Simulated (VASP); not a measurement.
RuSi (B20): the formation energy from VASP (plane waves, PAW) at several levels of theory. The references are the elements' solids at the same level; no temperature or zero-point terms are added.

| level | formation energy (eV/atom) |
|---|---|
| PBEsol | -0.704 |
| r2SCAN | -0.653 |

The cell of the PBEsol run:

```xyz
8
Lattice="4.6869 0.0000 0.0000 0.0000 4.6869 0.0000 0.0000 0.0000 4.6869" Properties=species:S:1:pos:R:3 pbc="T T T"
Si     0.7575     1.5859     3.1010
Si     3.1010     0.7575     1.5859
Si     3.9294     3.9294     3.9294
Si     1.5859     3.1010     0.7575
Ru     4.0711     2.9593     1.7277
Ru     1.7277     4.0711     2.9593
Ru     0.6158     0.6158     0.6158
Ru     2.9593     1.7277     4.0711
```

Only levels that ran to the end are used. Left out are those held back, those with too coarse a band path, GW runs whose mesh misses a band edge, hybrids' fits of cells that aren't cubic and levels without matching references; a question may draw on a part of the rest.
